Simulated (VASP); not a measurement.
All values below come from LDA (Ceperley-Alder, Perdew-Zunger), VASP's LDA PAW potentials (set 64) (plane waves; VASP).

A VASP calculation is set up with these files.

INCAR:
```
! general
SYSTEM =NiSi2
PREC   =Accurate
ENCUT  =500
LREAL  =F
LASPH  =T   ! aspherical one-centre terms

! electronic loop
EDIFF  =1E-6   ! SCF stop (eV)
NELM   =100
ALGO   =Normal   ! blocked Davidson
LMAXMIX=4

! smearing
ISMEAR =1   ! Methfessel-Paxton
SIGMA  =0.1   ! width (eV)

! ions
IBRION =2   ! conjugate gradients
NSW    =40
ISIF   =3   ! ions, shape and volume
EDIFFG =-0.02   ! ionic stop
PSTRESS=200

! output
LWAVE  =F
LCHARG =F
```

POSCAR:
```
NiSi2
1.0
  0.0000000000   2.5911485990   2.5911485990
  2.5911485990   0.0000000000   2.5911485990
  2.5911485990   2.5911485990   0.0000000000
Si Ni
2 1
direct
  0.2500000000   0.2500000000   0.2500000000
  0.7500000000   0.7500000000   0.7500000000
  0.0000000000   1.0000000000   1.0000000000
```

### KPOINTS
```
Automatic
0
Gamma
 10 10 10
```

POTCAR, in this order: Si Ni (LDA.64 set). Program: vasp_std.

Estimate the energy per atom (σ→0), band gap (on the k-mesh).

```yaml
energy per atom (σ→0): -6.564 eV/atom
band gap (on the k-mesh): none (metal, semimetal or under 0.01 eV)
```

**OSZICAR**
```
...
DAV:   8    -0.197679741125E+02   -0.14578E-01   -0.16726E+00  1875   0.198E+01    0.295E+00
DAV:   9    -0.196923877221E+02    0.75586E-01   -0.28476E-01  1491   0.128E+01    0.499E-01
DAV:  10    -0.196919415978E+02    0.44612E-03   -0.11158E-02  1661   0.198E+00    0.214E-01
DAV:  11    -0.196918255647E+02    0.11603E-03   -0.54964E-04  1804   0.281E-01    0.494E-02
DAV:  12    -0.196918332290E+02   -0.76642E-05   -0.28347E-05  1914   0.954E-02    0.169E-02
DAV:  13    -0.196918297150E+02    0.35140E-05   -0.77833E-06  1693   0.707E-02    0.583E-03
DAV:  14    -0.196918297627E+02   -0.47688E-07   -0.10271E-06   931   0.119E-02
   1 F= -.15348464E+02 E0= -.15348213E+02  d E =-.153485E+02
```

The compound is NiSi2 in the fluorite structure. It was relaxed first under an external pressure of 20 GPa. The run is not spin-polarised, so no magnetic state was tried. With PSTRESS set, F and E0 in the last line of OSZICAR include the pressure–volume term (an enthalpy); the energy per atom given above leaves it out.
